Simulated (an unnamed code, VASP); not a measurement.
# BaH2: VASP beside the unnamed code, part 2 of 2

Wanted: the spread between two codes on one cell, functional and k mesh. The cell is generated by rule, not measured, and may not be a known phase. The cell comes out of the VASP series on this material, whose earlier steps may have relaxed, scaled or displaced it; both programs get it as it stands.

VASP 6.6.1 and the unnamed code.

So far: The starting structure; VASP: band structure, HSE06.

The structure was built from a prototype and need not be the compound's stable phase.

### 3. The unnamed code: band structure, HSE06

Level of this step: the unnamed code beside VASP: Kohn-Sham DFT, plane waves, HSE06 (unnamed code).

The unnamed code runs on its default PAW (the set named soft_2) files.

The same cell, functional, mesh and smearing now go to the unnamed code, which takes its cutoff from its data sets.

input.yaml reads:

```yaml
crystal:
  lattice:
    - [3.889087998, 0.0, 0.0]
    - [-1.944543999, 3.368049003, 0.0]
    - [0.0, 0.0, 6.07543]
  atoms:
    - { symbol: Ba, position: [0.0, 0.0, 0.0] }
    - { symbol: H, position: [0.333333333, 0.666666667, 0.1933749905] }
    - { symbol: H, position: [0.666666667, 0.333333333, 0.8066250095] }
hamiltonian:
  xc: { exchange: pbe, correlation: pbe, exx: { coeff: 0.25, omega: 0.2 } }
  pseudopotentials: { kind: paw }
kpoints:
  mp_grid: { grid: [4, 4, 4] }
  band_path:
    path:
      - [0.0, 0.0, 0.0]
      - [0.42857, 0.0, 0.0]
      - [0.40476, 0.19048, 0.0]
      - [0.19048, 0.19048, 0.0]
      - [0.0, 0.0, 0.07143]
      - [0.0, 0.0, 0.5]
      - [0.42857, 0.0, 0.5]
      - [0.5, 0.0, 0.5]
      - [0.38095, 0.2381, 0.5]
      - [0.19048, 0.19048, 0.5]
      - [0.5, 0.0, 0.35714]
      - [0.33333, 0.33333, 0.0]
      - [0.33333, 0.33333, 0.5]
    npoints: 1
scf:
  occupations: { method: gaussian, width: 0.02 }
  n_extra_bands: 7
output:
  forces: true
  stress: true
  eigenvalues: true
```

Started as:

```bash
dft run input.yaml --threads 4 --pin off --max-ram 9216MiB --backend cpu --events-out ev --progress --plain --runs-dir out
```

Numbers of over 12 decimals in the logs are rounded to 6 here.

What it wrote:

```text
Warning: output.stress: scf.convergence.dr2_threshold = 1e-7 eV (the SCF's general default) is looser than the 3e-10 eV advised for a printed stress (1e-10 eV for each atom of the cell: 3). What an SCF threshold leaves in a stress goes as its square root, and in the free energy as the threshold itself, and one threshold admits the most on a small cell: [figures from the program's tests cut] Set scf.convergence.dr2_threshold to 3e-10 eV or tighter. The threshold is an SCF's pass mark: one that does not reach it within its budget of iterations ends unconverged, or closes short of it on a stop that the run arms, and scf.convergence.dr2_threshold's page says what that costs each kind of run
Warning: output.stress: scf.exx.energy_threshold = 1e-6 eV is looser than the 3e-8 eV advised for a stress under a hybrid functional (1e-8 eV for each atom of the cell: 3). Every SCF of the exchange loop can meet its threshold on dr2 while the loop round them stops early: no threshold on dr2 bounds what that leaves in the stress. Set scf.exx.energy_threshold to 3e-8 eV or tighter. The threshold is the loop's pass mark: a loop that does not reach it within its budget of cycles ends unconverged, and scf.exx.energy_threshold's page has the law
scf.n_extra_bands = 7 over 6 filled bands (N_el = 12.0): the run solves 13 bands
Engine: dft, aarch64-unknown-linux-gnu
Pseudopotentials: kind: paw
Pseudopotential: Ba, paw, valence charge 10, recommended cutoff 420 eV (normal), Ba.paw
Pseudopotential: H, paw, valence charge 1, recommended cutoff 420 eV (normal), H.paw
Functional definition: unnamed
  parameter a_1 = 0.25
  parameter omega_1 = 0.2/angstrom
  exchange = pbe_x + (-a_1)*pbe_x_sr(omega_1) + a_1*exact_x_sr(omega_1)
  correlation = pbe_c
Crystal: 3 atoms, lattice volume = 79.580 Å³
Basis set: ecut = 420 eV, 1545 PW (Γ), exchange–correlation on 54×54×90 points (8 copies of the dense FFT grid, shifted against one another)
Bands: 13, of which v1, the nominal top of the filled ones, is band 6 counted from 1 (5 counted from 0)
Symmetry: 12 space group operations
Space group: P-3m1 (ITA 164), of the structure as read, at distance tolerance 4.3e-5 Å
k-points: 13 of 64
Non-local potential: Ba, projectors of the file, l = 0: 3, l = 1: 2, l = 2: 2, l = 3: 2
Non-local potential: H, projectors of the file, l = 0: 2, l = 1: 1
PAW form: soft (Blöchl's): semilocal exchange-correlation on the pseudo side does not see the compensation charge
PAW frozen core: Ba, regenerated for the run's functional, and the local potential with it (the file was generated under x = pbe(κ = 0.804, μ = 0.219515), c = pbe(β = 0.066725))
PAW one-centre angular grid: Ba, 194 points (default); XC on 64 Gauss nodes
PAW one-centre angular grid: H, 110 points (default); XC on 64 Gauss nodes
Initial density: superposition of atomic densities (neutral atoms: chi_scale 0, normalization atom), corrected by the library's trained network
Initial wavefunctions: pseudopotential atomic-orbital guess
Functional: x = pbe(κ = 0.804, μ = 0.219515), c = pbe(β = 0.066725), warm-up for x = pbe(κ = 0.804, μ = 0.219515) + 0.25 (exact − pbe) at short range (hse, ω = 0.2 Å⁻¹), c = pbe(β = 0.066725)
SCF iter   1: F=—  HF=-5981.803671 eV  |F-HF|=—  |Δ(HF+E_count)|=         —  Δρ=3.38e-3  dr2=1.11e-2  ethr=1.77e-3  ⟨swp⟩=14.2  Hψ=1211  notcnv=1
preconditioner: auto → none  [insulator: Δε(μ)=1.763 eV  Ē_g=13.361 eV  σ=0.020 eV  W_gap=1.00  n_scr=8 (ndim 8)  ℏωp=13.2 eV  f_vac=0.224  D(μ)=0.00/eV (n_scr^D=0)]
iter 2 solved again at ethr=6.89e-6 eV; its pass at ethr=9.27e-5 eV (dr2=8.27e-4 eV) is discarded
SCF iter   2: F=—  HF=-5981.801708 eV  |F-HF|=—  |Δ(HF+E_count)|=   1.96e-3  Δρ=8.67e-4  dr2=7.74e-4  ethr=6.89e-6  ⟨swp⟩=5.2  Hψ=955  notcnv=0  defer=22
SCF iter   3: F=-5981.802032 eV  HF=-5981.801974 eV  |F-HF|=5.81e-5  |Δ(HF+E_count)|=   2.65e-4  Δρ=2.19e-4  dr2=3.26e-5  ethr=6.45e-6  ⟨swp⟩=4.4  Hψ=444  notcnv=0  defer=14
SCF 1 stopped early in 3 iterations: F = -5981.802032 eV  dr2 = 3.26e-5
  greatest PAW one-centre occupation: 0.957 electrons in one spin orbital (limit 2), on the Ba atom at site 0 (counted from 0), in its partial waves of l = 0
Initial density: handed on by an earlier stage of this run
Initial wavefunctions: those handed on with the density
Functional: x = pbe(κ = 0.804, μ = 0.219515) + 0.25 (exact − pbe) at short range (hse, ω = 0.2 Å⁻¹), c = pbe(β = 0.066725)
Exchange kernel: α = 0.2500, screened, ω = 0.2000 Å⁻¹, Wigner–Seitz truncation, v(0) = 1111.9836 eV·Å³, q-mesh 4×4×4, nearest image of the exchange supercell L = 15.56 Å, pair-density grid 15×15×24, without the augmentation charges, whose exchange is taken in its separable form by FFT convolution over the k-point mesh (sized by the pseudopotential files, 24×24×45 at the most), smooth part of the exact exchange by density-matrix convolution
Frozen-core exchange: fock
SCF iter   1: F=—  HF=-5986.845284 eV  |F-HF|=—  |Δ(HF+E_count)|=         —  Δρ=1.61e-3  dr2=3.28e-3  ethr=2.72e-6  ⟨swp⟩=13.5  Hψ=1135  notcnv=1
preconditioner: auto → none  [insulator: Δε(μ)=2.772 eV  Ē_g=15.086 eV  σ=0.020 eV  W_gap=1.00  n_scr=8 (ndim 8)  ℏωp=13.2 eV  f_vac=0.230  D(μ)=0.00/eV (n_scr^D=0)]
SCF iter   2: F=—  HF=-5986.844428 eV  |F-HF|=—  |Δ(HF+E_count)|=   8.56e-4  Δρ=7.57e-4  dr2=3.38e-4  ethr=2.72e-6  ⟨swp⟩=4.9  Hψ=571  notcnv=0  defer=1
SCF iter   3: F=—  HF=-5986.846445 eV  |F-HF|=—  |Δ(HF+E_count)|=   2.02e-3  Δρ=2.74e-4  dr2=6.71e-5  ethr=1.32e-6  ⟨swp⟩=5.5  Hψ=566  notcnv=0  defer=9
SCF iter   4: F=—  HF=-5986.846443 eV  |F-HF|=—  |Δ(HF+E_count)|=   1.74e-6  Δρ=7.64e-5  dr2=5.46e-6  ethr=5.30e-7  ⟨swp⟩=3.7  Hψ=308  notcnv=0  defer=6
SCF iter   5: F=—  HF=-5986.846471 eV  |F-HF|=—  |Δ(HF+E_count)|=   2.75e-5  Δρ=3.85e-5  dr2=1.24e-6  ethr=2.03e-8  ⟨swp⟩=5.0  Hψ=498  notcnv=0  defer=4
SCF iter   6: F=-5986.846470 eV  HF=-5986.846470 eV  |F-HF|=3.27e-8  |Δ(HF+E_count)|=   4.24e-7  Δρ=3.52e-6  dr2=1.08e-7  ethr=9.49e-9  ⟨swp⟩=3.5  Hψ=322  notcnv=0  defer=4
SCF 2 stopped early in 6 iterations: F = -5986.846470 eV  dr2 = 1.08e-7
  Residual-converged pass: ⟨swp⟩=4.0  Hψ=377  notcnv=0  max |occ|·‖R‖ = 6.3e-6 eV (tolerance 6.7e-6 eV)  dr2=1.09e-7  dr2_onsite=1.07e-10  max |Δocc| = 0.0e0
hybrid outer 1: dexx = +2.208e-3 eV, tail = 3.83e-6 eV
Exchange kernel: α = 0.2500, screened, ω = 0.2000 Å⁻¹, Wigner–Seitz truncation, v(0) = 1111.9836 eV·Å³, q-mesh 4×4×4, nearest image of the exchange supercell L = 15.56 Å, pair-density grid 15×15×24, without the augmentation charges, whose exchange is taken in its separable form by FFT convolution over the k-point mesh (sized by the pseudopotential files, 24×24×45 at the most), smooth part of the exact exchange by density-matrix convolution
Frozen-core exchange: fock
SCF iter   1: F=—  HF=-5986.846496 eV  |F-HF|=—  |Δ(HF+E_count)|=         —  Δρ=1.48e-5  dr2=8.37e-8  ethr=1.59e-7  ⟨swp⟩=8.1  Hψ=623  notcnv=0
preconditioner: auto → none  [insulator: Δε(μ)=2.771 eV  Ē_g=15.098 eV  σ=0.020 eV  W_gap=1.00  n_scr=8 (ndim 8)  ℏωp=13.2 eV  f_vac=0.237  D(μ)=0.00/eV (n_scr^D=0)]
SCF iter   2: F=—  HF=-5986.846496 eV  |F-HF|=—  |Δ(HF+E_count)|=   3.41e-8  Δρ=7.95e-6  dr2=2.32e-8  ethr=6.64e-10  ⟨swp⟩=4.5  Hψ=404  notcnv=0  defer=4
SCF iter   3: F=—  HF=-5986.846496 eV  |F-HF|=—  |Δ(HF+E_count)|=   2.65e-9  Δρ=3.64e-6  dr2=5.15e-9  ethr=1.80e-10  ⟨swp⟩=3.7  Hψ=307  notcnv=0  defer=10
SCF iter   4: F=-5986.846496 eV  HF=-5986.846496 eV  |F-HF|=3.18e-10  |Δ(HF+E_count)|=   2.44e-9  Δρ=6.83e-7  dr2=4.93e-10  ethr=2.95e-11  ⟨swp⟩=4.5  Hψ=490  notcnv=0  defer=4
SCF 3 converged in 4 iterations: F = -5986.846496 eV  dr2 = 4.93e-10
  Residual-converged pass: ⟨swp⟩=4.1  Hψ=372  notcnv=0  max |occ|·‖R‖ = 4.7e-7 eV (tolerance 5.4e-7 eV)  dr2=5.80e-10  dr2_onsite=3.50e-11  max |Δocc| = 0.0e0
hybrid outer 2: dexx = +6.373e-8 eV, tail = 3.31e-9 eV, Δε = 4.41e-4 eV (about 1.34e-5 eV left of the loop's levels), ΔF = 5.03e-4 eV/Å (tail 1.84e-4)
NSCF: frozen V_eff on 13 k-points
hybrid SCF converged: 2 outer / 10 inner (+3 warm-up), last move |dexx| = 6.37e-8 eV, tail = 3.31e-9 eV
Stability not checked: this state was not tested for a lower state beside it, because the functional holds exact exchange (a hybrid, or Hartree-Fock), whose exchange loop this test does not read (fock_operator; see scf.lower_state_search)
Free energy (F): -5986.846496 eV
Frozen-core exchange: fock
Harris-Foulkes:  -5986.846496 eV  (|F-HF|=3.18e-10)
Internal energy: -5986.846496 eV  (E = F + TS)
E sigma→0 (E₀):  -5986.846496 eV
Fermi energy:    3.087154 eV
--- Per-component energies (eV) ---
  E_band       = -117.744508
  E_kinetic    = 198.223096
  E_local      = -580.627900  (includes V_loc(G=0)·N_el)
  E_nonlocal   = 59.669308
  E_hartree    = 209.148502
  E_xc         = -150.685573
  E_vxc        = -128.875924  (∫ρ·V_xc dr)
  E_exx        = -22.756655  (= α·E_x^exact, valence–valence)
  E_paw        = -5245.869381  (= ΣΔE_a)
  E_vpaw       = -38.914090  (= ΣTr[D̂ρ^β])
  E_aug_tail   = -0.002399  (compensation charges beyond the density's cutoff)
  E_ewald      = -453.797287
  E_core_change = -0.148211  (= ΣΔE_core)
  E_smearing   = -0.000000  (= −TS)
  E_closure    = 0.000002  (closes the sum)
  Σ components = -5986.846496   (vs F -5986.846496, Δ=0.00e0)
--- Forces (eV/Å), atoms counted from 1 ---
  atom   1  Ba    -0.00000000     0.00000000     0.00000000
  atom   2  H     -0.00000000     0.00000000    -0.01280119
  atom   3  H      0.00000000    -0.00000000     0.01280119
  max |Σ_I F_I| component: 8.22e-32 eV/Å
--- Stress (GPa, compression-positive) ---
        6.777084       0.000000       0.000000
       -0.000000       6.777084       0.000000
        0.000000      -0.000000      -0.213513
  P = ⅓ Tr σ = 4.4469 GPa (44.469 kbar)
--- Band table (eV; the first three rows and the last of 13) ---
  k-point 0: bands = [... 2 lower, -10.2998, -10.2998, -1.3707, 1.4121, 4.7747, 6.8480, 6.8480, 9.4530, ... 3 higher]
  k-point 1: bands = [... 2 lower, -10.2997, -10.2997, -1.2570, 1.1824, 5.2954, 6.8559, 6.8559, 8.3654, ... 3 higher]
  k-point 2: bands = [... 2 lower, -10.2996, -10.2996, -1.1270, 0.9549, 6.3007, 6.8639, 6.8639, 6.9907, ... 3 higher]
  k-point 12: bands = [... 2 lower, -10.9283, -10.7700, -0.0429, 0.8373, 5.4860, 6.5812, 8.0792, 8.9784, ... 3 higher]
```

Wall time 27 s (4 threads of Arm Neoverse V1, shared host); peak memory 0.94 GiB; 96 s of CPU time.

### 4. Comparison

Known differences besides the PAW data sets themselves: exact exchange at q = 0 is treated differently, which shows on coarse meshes; VASP keeps PBE cores, the unnamed code makes them for the functional; the cutoff is 420 eV in the unnamed code and 400 eV in VASP; VASP takes a coarser grid for exact exchange (PRECFOCK = Fast). Total energies have different zeros and are not compared.

Compared:

```
                     quantity  unnamed  VASP  difference
               pressure (GPa)    4.45   4.83       -0.38
gap over the path points (eV)   2.771  2.682      +0.089
```

Forces (eV/Å; atoms numbered as in POSCAR):

```
atom       unnamed x, y, z          VASP x, y, z
 Ba1   0.000, 0.000, 0.000   0.000, 0.000, 0.000
  H2  0.000, 0.000, -0.013   0.000, 0.000, 0.047
  H3   0.000, 0.000, 0.013  0.000, 0.000, -0.047
```

Levels at points of the path, from each program's valence-band top (eV; 2 filled, then empty):

```
k (reciprocal lattice)                     unnamed                        VASP
     0.000 0.000 0.000  -3.07 -0.29 3.07 5.15 5.15  -3.15 -0.24 3.00 5.06 5.06
     0.429 0.000 0.000  -2.36 -0.27 3.14 4.90 6.76  -2.42 -0.28 3.06 4.84 6.68
     0.405 0.190 0.000  -1.90 -0.60 3.66 5.26 5.37  -1.95 -0.63 3.58 5.19 5.32
     0.190 0.190 0.000  -1.54 -1.35 4.08 4.43 5.59  -1.57 -1.40 4.02 4.39 5.62
     0.000 0.000 0.071  -3.06 -0.31 3.12 5.15 5.15  -3.14 -0.26 3.05 5.06 5.06
     0.000 0.000 0.500  -2.83 -0.75 4.60 5.16 5.16  -2.91 -0.73 4.51 5.07 5.07
     0.429 0.000 0.500  -2.43 -0.14 2.89 6.21 6.42  -2.49 -0.15 2.81 6.17 6.38
     0.500 0.000 0.500   -2.49 0.00 2.77 6.37 6.47   -2.56 0.00 2.68 6.29 6.46
     0.381 0.238 0.500  -1.73 -0.80 3.78 4.96 6.64  -1.78 -0.83 3.70 4.89 6.56
     0.190 0.190 0.500  -1.71 -1.14 3.69 5.34 5.87  -1.74 -1.19 3.63 5.35 5.82
```

The forces differ by 28 meV/Å r.m.s., which is 127.5 % of the r.m.s. force of 0.02 eV/Å (both taken over all components). Among the levels compared (up to four filled and three empty ones at each point), filled levels agree within 84 meV and empty ones within 90 meV.

### 5. Looking for the cause

The difference is large enough to ask for its cause, so further runs change the set-up of one program at a time, as the table lists.

```
                                       run  r.m.s. force difference (meV/Å)
                                  as above                               28
        cores kept as stored, as VASP does                               28
norm-conserving potentials (cutoff 980 eV)                               24
```

Wall times of the further runs, in the table's order: the unnamed code 26 s and the unnamed code 81 s, on 4 threads of Arm Neoverse V1, shared host.

### 6. Outcome

```yaml
r_m_s_force_difference_band_structure_hse06: 28 meV/Å
difference_in_gap_over_the_path_points_band_structure_hse06: 0.089 eV
```

In words: The r.m.s. force difference is 28 meV/Å (band structure, HSE06), beyond the 12 meV/Å picked in this series as the mark of a large difference. For band structure, HSE06: no further run halves the r.m.s. force difference; only the unnamed code's side was varied. 1 further run on this material is not shown. How closely two codes agree says nothing of how well the functional describes the real material.

[Lines on the potential files, build, host, timing and source positions are cut from VASP's logs without a mark.]

[Logs are printed without paths, hosts, clocks, repeated set-up lines and the standing remarks that a program may print on its own settings, such as how far it seeks lower states.]

[Hosts, paths, dates, database ids (printed as entryN), source tags and the programs' standing remarks are cut or masked in the printed files.]
